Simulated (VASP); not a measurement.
Calculation: PBEsol GGA, VASP's PBE PAW potentials (set 64) (plane waves; VASP).

VASP ran on this input.

File KPOINTS:
```
Automatic mesh
0
Gamma
7 7 7
0 0 0
```

INCAR:
```
ALGO  =  Normal
EDIFF  =  1E-6
EDIFFG  =  -0.02
ENCUT  =  620
GGA  =  PS
IBRION  =  2
ISIF  =  3
ISMEAR  =  0
LASPH  =  .True.
LCHARG  =  .False.
LMAXMIX  =  4
LREAL  =  .False.
LWAVE  =  .False.
NELM  =  100
NSW  =  40
PREC  =  Accurate
PSTRESS  =  300
SIGMA  =  0.05
SYSTEM  =  PbF2
```

File POSCAR:
```
PbF2
1.0
  0.0000000000   2.7336656999   2.7336656999
  2.7336656999   0.0000000000   2.7336656999
  2.7336656999   2.7336656999   0.0000000000
Pb F
1 2
Cart
  0.0000000000   0.0000000000   0.0000000000
  1.3668328499   1.3668328499   1.3668328499
  4.1004985499   4.1004985499   4.1004985499
```

POTCAR, in this order: Pb_d F (PBE.64 set). Program: vasp_std.

What does the run give for the energy per atom (σ→0), without the pV term?

```yaml
energy per atom (σ→0): -4.715 eV/atom
```

File OSZICAR:
```
...
DAV:   7    -0.141473853554E+02   -0.16296E-03   -0.24608E-01   742   0.420E+00    0.128E+00
DAV:   8    -0.141465328093E+02    0.85255E-03   -0.59814E-02   768   0.373E+00    0.429E-01
DAV:   9    -0.141441959978E+02    0.23368E-02   -0.92321E-03   928   0.119E+00    0.116E-01
DAV:  10    -0.141449342111E+02   -0.73821E-03   -0.21489E-03   728   0.534E-01    0.486E-02
DAV:  11    -0.141449549845E+02   -0.20773E-04   -0.18334E-04   748   0.209E-01    0.119E-02
DAV:  12    -0.141449582351E+02   -0.32506E-05   -0.39575E-05   776   0.844E-02    0.542E-03
DAV:  13    -0.141449583098E+02   -0.74627E-07   -0.38700E-06   618   0.308E-02
   1 F= -.64946863E+01 E0= -.64946863E+01  d E =-.649469E+01
```

The compound is PbF2 in the fluorite structure, the β form. It was relaxed first under an external pressure of 30 GPa, where symmetry holds it in this structure, though compression favours the denser cotunnite form. With PSTRESS set, F and E0 in the last line of OSZICAR include the pV term, so they are enthalpies; the DAV lines give the energy without it.
